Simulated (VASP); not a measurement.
# MnAu2 in VASP: single point with PBEsol

Aim: the single point of MnAu2 with PBEsol.

Program: VASP 6.6.1. These are calculated values, not measurements. Logs are shortened: lines on timing, memory, paths and dates and some standing lists are left out, and cuts for length are marked.

## (1) The cell of the first run

The cell holds a slab with vacuum, 6 atoms: a = 2.878 Å, b = 5.756 Å, c = 18.489 Å, α = 90.00°, β = 90.00°, γ = 120.00°.

## (2) Single point, PBEsol, collinear spin, antiferromagnetic start

Input file INCAR:

```
ALGO = Normal ; EDIFF = 1E-6
ENCUT = 520 ; GGA = PS
ISIF = 2 ; ISMEAR = -1
ISPIN = 2 ; KPAR = 4
LASPH = True ; LCHARG = True
LMAXMIX = 4 ; LORBIT = 11
LREAL = False ; LVHAR = True
LWAVE = False ; MAGMOM = 0 0 0 0 3.8 -3.8
NBANDS = 48 ; NELM = 150
PREC = Accurate ; SIGMA = 0.1
```

Input file KPOINTS:

```
k-points
0
Gamma
  14 7 1
```

Input file POSCAR:

```
MnAu2
1.0
    2.8779250000      0.0000000000      0.0000000000
   -2.8779240000      4.9847120000      0.0000000000
    0.0000000000      0.0000000000     18.4893620000
Au Mn
4 2
Direct
    0.0000000000      0.0000000000      0.3785960000
    0.0000000000      0.5000000000      0.3785960000
    0.6666670000      0.1666665000      0.5056860000
    0.6666670000      0.6666665000      0.5056860000
    0.3333330000      0.3333335000      0.6214040000
    0.3333330000      0.8333335000      0.6214040000
```

Potentials or basis: VASP PAW PBE potentials, release 64 (Au, Mn_pv).

Launch:

```console
> cat potpaw_PBE.64/Au/POTCAR potpaw_PBE.64/Mn_pv/POTCAR > POTCAR
> mpirun -np 4 vasp_std > vasp.out
```

OUTCAR:

```text
EDIFF = 1E-6
   ENCUT = 520
   GGA = PS
   ISIF = 2
   ISMEAR = -1
   ISPIN = 2
   LASPH = True
   LORBIT = 11
   LREAL = False
   NELM = 150
   PREC = Accurate

 ion  position               nearest neighbor table
   1  0.000  0.000  0.379-   3 2.88   4 2.88   3 2.88   2 2.88   2 2.88   2 2.88   2 2.88
   2  0.000  0.500  0.379-   4 2.88   3 2.88   4 2.88   1 2.88   1 2.88   1 2.88   1 2.88
   3  0.667  0.167  0.506-   6 2.71   5 2.71   5 2.71   1 2.88   2 2.88   1 2.88   4 2.88   4 2.88
                             4 2.88   4 2.88
   4  0.667  0.667  0.506-   5 2.71   6 2.71   6 2.71   2 2.88   1 2.88   2 2.88   3 2.88   3 2.88
                             3 2.88   3 2.88
   5  0.333  0.333  0.621-   4 2.71   3 2.71   3 2.71   6 2.88   6 2.88   6 2.88   6 2.88
   6  0.333  0.833  0.621-   3 2.71   4 2.71   4 2.71   5 2.88   5 2.88   5 2.88   5 2.88

  LATTYP: Found a simple orthorhombic cell.
 ALAT       =     2.8779250000
 B/A-ratio  =     1.7320506962
 C/A-ratio  =     6.4245461574

  Lattice vectors:

 A1 = (   2.8779250000,   0.0000000000,   0.0000000000)
 A2 = (   0.0000010000,   4.9847120000,   0.0000000000)
 A3 = (   0.0000000000,   0.0000000000,  18.4893620000)

Analysis of symmetry for initial positions (statically):
=====================================================================
 Subroutine PRICEL returns following result:

  LATTYP: Found a hexagonal cell.
 ALAT       =     2.8779250000
 C/A-ratio  =     6.4245461574
[... 12 lines left out ...]
 Subroutine GETGRP returns: Found  2 space group operations
 (whereof  2 operations were pure point group operations)
 out of a pool of  8 trial point group operations.

The static configuration has the point symmetry C_1h.

Analysis of symmetry for dynamics (positions and initial velocities):
=====================================================================
 Subroutine PRICEL returns following result:

  LATTYP: Found a hexagonal cell.
 ALAT       =     2.8779250000
 C/A-ratio  =     6.4245461574
[... 12 lines left out ...]
 Subroutine GETGRP returns: Found  2 space group operations
 (whereof  2 operations were pure point group operations)
 out of a pool of  8 trial point group operations.

The dynamic configuration has the point symmetry C_1h.

Analysis of structural, dynamic, and magnetic symmetry:
=====================================================================
 Subroutine PRICEL returns following result:

  LATTYP: Found a hexagonal cell.
[... 152 lines left out ...]
  energy-cutoff  :      520.00
  volume of cell :      265.24
 maximum number of plane-waves:      7193
 NGX is ok and might be reduce to    24
   NGX = 11   NGY = 21   NGZ = 69

 number of electron      70.0000015 magnetization       0.0000000

 number of electron      70.0000015 magnetization      -0.0000000

 Free energy of the ion-electron system (eV)
  ---------------------------------------------------
  ext. energy  EPLUGINS =         0.00000000
  ---------------------------------------------------
  free energy    TOTEN  =       -31.83993964 eV

  energy without entropy =      -31.72180302  energy(sigma->0) =      -31.78087133

 E-fermi :   0.2497     XC(G=0):  -5.5883

 val. band max:        0.2385252014   @ k =  -0.2857   0.1429   0.0000
 cond. band min:       0.2612016796   @ k =   0.5000   0.1429   0.0000
 fundamental gap:      0.0226764782
 Fermi energy:         0.2496534692

 spin component 1

 k-point     1 :       0.0000    0.0000    0.0000
  band No.  band energies     occupation
      1     -49.8913      1.00000
      2     -49.7848      1.00000
      3     -49.6350      1.00000
      4     -45.8528      1.00000
      5     -45.7675      1.00000
      6     -45.7092      1.00000
[... 1189 lines left out ...]
     46       6.7708      0.00000
     47       7.7119      0.00000

 [... further k-points ...]

 spin component 2

 k-point     1 :       0.0000    0.0000    0.0000
  band No.  band energies     occupation
      1     -49.8913      1.00000
      2     -49.7848      1.00000
      3     -49.6350      1.00000
      4     -45.8528      1.00000
      5     -45.7675      1.00000
      6     -45.7092      1.00000
[... 1189 lines left out ...]
     46       6.7708      0.00000
     47       7.7119      0.00000

 [... further k-points ...]

 [bands above 47 left out]

------------------------ aborting loop because EDIFF is reached ----------------------------------------

  FORCE on cell =-STRESS in cart. coord.  units (eV):
  Direction    XX          YY          ZZ          XY          YZ          ZX
  --------------------------------------------------------------------------------------
  -------------------------------------------------------------------------------------
  Total       -3.5859686     -5.0279904      1.2185136     -0.0000010     -0.0596908     -0.0000000
  in kB      -21.6608548    -30.3713117      7.3603674     -0.0000061     -0.3605593     -0.0000001
  external PRESSURE =     -14.8905997 kB  Pullay stress =       0.0000000 kB

 VOLUME and BASIS-vectors are now :
 -----------------------------------------------------------------------------
  energy-cutoff  :      520.00
  volume of cell :      265.24
      direct lattice vectors                 reciprocal lattice vectors
     2.877925000  0.000000000  0.000000000     0.347472571  0.200613326  0.000000000
    -2.877924000  4.984712000  0.000000000     0.000000000  0.200613396  0.000000000
     0.000000000  0.000000000 18.489362000     0.000000000  0.000000000  0.054085154

 POSITION                                       TOTAL-FORCE (eV/Angst)
 -----------------------------------------------------------------------------------
      0.00000      0.00000      7.00000         0.000000      0.004323     -0.275541
     -1.43896      2.49236      7.00000         0.000000      0.004323     -0.275541
      1.43896      0.83078      9.34981         0.000000      0.004894      0.279860
      0.00000      3.32314      9.34981         0.000000      0.004894      0.279860
     -0.00000      1.66157     11.48936        -0.000000     -0.009218     -0.004319
     -1.43896      4.15393     11.48936        -0.000000     -0.009218     -0.004319
 -----------------------------------------------------------------------------------
    total drift:                                0.001096      0.000008      0.000174

  FREE ENERGIE OF THE ION-ELECTRON SYSTEM (eV)
  ---------------------------------------------------
  free  energy   TOTEN  =       -31.8399396369 eV

  energy  without entropy=      -31.7218030188  energy(sigma->0) =      -31.78087133

 total charge

# of ion       s       p       d       tot
------------------------------------------
    1        0.569   0.282   8.747   9.598
    2        0.569   0.282   8.747   9.598
    3        0.598   0.402   8.718   9.717
    4        0.598   0.402   8.718   9.717
    5        0.318   6.186   4.911  11.415
    6        0.318   6.186   4.911  11.415
--------------------------------------------------
tot          2.970  13.740  44.750  61.461

 magnetization (x)

# of ion       s       p       d       tot
------------------------------------------
    1       -0.005   0.003   0.009   0.007
    2        0.005  -0.003  -0.009  -0.007
    3       -0.018  -0.003   0.035   0.014
    4        0.018   0.003  -0.035  -0.014
    5        0.051   0.046   3.742   3.839
    6       -0.051  -0.046  -3.742  -3.839
--------------------------------------------------
tot          0.000   0.000   0.000   0.000
```

OSZICAR:

```text
N       E                     dE             d eps       ncg     rms          rms(c)
DAV:   1     0.517452296228E+03    0.51745E+03   -0.35860E+04  7000   0.132E+03
DAV:   2    -0.101250635136E+02   -0.52758E+03   -0.49850E+03  6616   0.322E+02
DAV:   3    -0.344050646588E+02   -0.24280E+02   -0.23629E+02  7184   0.754E+01
DAV:   4    -0.348365432493E+02   -0.43148E+00   -0.43097E+00  7144   0.995E+00
[... 18 lines left out ...]
DAV:  23    -0.318399335421E+02   -0.10056E-04   -0.28048E-07  4384   0.197E-03    0.633E-04
DAV:  24    -0.318399362333E+02   -0.26912E-05   -0.45727E-08  4320   0.552E-04    0.282E-04
DAV:  25    -0.318399379630E+02   -0.17297E-05   -0.20068E-08  3984   0.555E-04    0.195E-04
DAV:  26    -0.318399391485E+02   -0.11855E-05   -0.18051E-08  4144   0.244E-04    0.821E-05
DAV:  27    -0.318399396369E+02   -0.48839E-06   -0.91183E-09  3936   0.166E-04
   1 F= -.31839940E+02 E0= -.31780871E+02  d E =-.118137E+00  mag=    -0.0000
```

Run time: 9.7 min. Hardware: 4 MPI ranks of AMD EPYC 7R13 (Zen 3), shared host; peak memory 0.93 GiB.

What came out:

* Free energy: -31.8399 eV
* Largest force: 0.280 eV/Å
* Band gap on the k mesh: zero (filled and empty bands overlap)
* Net moment: 0.00 μB per cell
* Site moments: Au +0.01, -0.01 (each value once); Mn +3.84, -3.84 μB
* Valence electrons inside the program's atomic spheres: Au 9.60, 9.72 (each value once); Mn 11.41

Forces on the atoms (eV/Å):
```
Au   0.000  0.004 -0.276
Au   0.000  0.004 -0.276
Au   0.000  0.005  0.280
Au   0.000  0.005  0.280
Mn   0.000 -0.009 -0.004
Mn   0.000 -0.009 -0.004
```

Levels at points of the mesh, in eV from the Fermi level:
Spin up:
```csv
k point,band 32,band 33,band 34,band 35,band 36,band 37,band 38,band 39
"(0.00, 0.00, 0.00)",-1.69,-1.68,-1.46,-0.41,0.02,0.18,0.68,1.03
"(0.50, 0.00, 0.00)",-0.36,-0.35,0.10,0.69,0.79,1.12,1.18,1.22
```
Spin down:
| k point | band 31 | band 32 | band 33 | band 34 | band 35 | band 36 | band 37 | band 38 | band 39 | band 40 |
| --- | --- | --- | --- | --- | --- | --- | --- | --- | --- | --- |
| (0.00, 0.00, 0.00) | -2.07 | -1.69 | -1.68 | -1.46 | -0.41 | 0.02 | 0.18 | 0.68 | 1.03 | 1.14 |
| (0.50, 0.00, 0.00) | -1.46 | -0.36 | -0.35 | 0.10 | 0.69 | 0.79 | 1.12 | 1.18 | 1.22 | 1.60 |

Caveat: there is no dipole correction, which matters where the two faces differ; the antiferromagnetic order is the one typed at the start, and another may lie lower; the PAW data sets were made with another functional, which shifts forces and pressure a little; spin-orbit coupling is left out, which moves the levels of the heavy elements.

The gap in the log of VASP goes by the Fermi energy; the results here count the filled bands.